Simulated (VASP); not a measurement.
SnGeTe3:

```xyz
10
Lattice="3.5550 2.0525 6.5667 -3.5550 2.0525 6.5667 0.0000 -4.1050 6.5667" Properties=species:S:1:pos:R:3 pbc="T T T"
Sn    0.0000    0.0000   12.7065
Sn    0.0000    0.0000    6.9935
Ge    0.0000    0.0000   16.8238
Ge    0.0000    0.0000    2.8762
Te    1.3829    2.1941   11.3932
Te   -2.5916    0.1006   11.3932
Te    1.2087   -2.2947   11.3932
Te   -1.3829   -2.1941    8.3068
Te    2.5916   -0.1006    8.3068
Te   -1.2087    2.2947    8.3068
```

The cell was built by a generator and needn't be a form met in nature.

```yaml
Program: VASP 6.6.1
Task: relaxation of cell and atoms
Functional: PBE
Potentials_or_basis: VASP PAW PBE potentials, release 64 (Sn_d, Ge_d, Te)
Cutoff: 520 eV
k_mesh: 3 × 3 × 3
Occupations: gaussian, width 0.15 eV
Spin: no spin polarisation
```

At the start: pressure 7.7 GPa; volume 28.75 Å³/atom.

Where does the relaxation end?

Over 11 steps the energy falls by 122.4 meV/atom and the volume is 33.04 Å³/atom (+14.9 %); space group R-3 (No. 148, to 0.05 Å).

Step by step:
| step | energy change (eV) | largest force (eV/Å) | pressure (GPa) | volume (Å³) |
| --- | --- | --- | --- | --- |
| 1 | 0.0000 | 0.8840 | 7.66 | 287.48 |
| 2 | -0.9292 | 0.3207 | -2.21 | 348.48 |
| 3 | -1.0326 | 0.3905 | -0.38 | 331.30 |
| 4 | -1.0993 | 0.3096 | -0.46 | 329.54 |
| 5 | -1.2065 | 0.1080 | 0.47 | 324.19 |
| 6 | -1.2079 | 0.1164 | 0.64 | 323.58 |
| 7 | -1.2222 | 0.0812 | -0.27 | 331.86 |
| 8 | -1.2247 | 0.1138 | 0.20 | 329.70 |
| 9 | -1.2237 | 0.0806 | -0.48 | 330.98 |
| 10 | -1.2245 | 0.1089 | 0.00 | 330.25 |
| 11 | -1.2243 | 0.0798 | -0.36 | 330.45 |

Final structure:
```
Sn Ge Te
1.0
     3.79312    2.18996    6.63006
    -3.79312    2.18996    6.63006
     0.00000   -4.37991    6.63006
Sn Ge Te
2 2 6
Direct
  0.64725 0.64725 0.64725
  0.35275 0.35275 0.35275
  0.84751 0.84751 0.84751
  0.15249 0.15249 0.15249
  0.95104 0.55120 0.24112
  0.24112 0.95104 0.55120
  0.55120 0.24112 0.95104
  0.04896 0.44880 0.75888
  0.75888 0.04896 0.44880
  0.44880 0.75888 0.04896
```

Caveat: the relaxation stopped at a loose force limit of 0.08 eV/Å, so its end isn't a converged minimum.

Run time: the PBE cell relaxation behind this (10 atoms in its input) needed 18 min of wall time on one MPI rank of Intel Xeon Platinum 8375C (Ice Lake). The command was `mpirun -np 1 vasp_std > vasp.out`. The host was shared with other jobs.
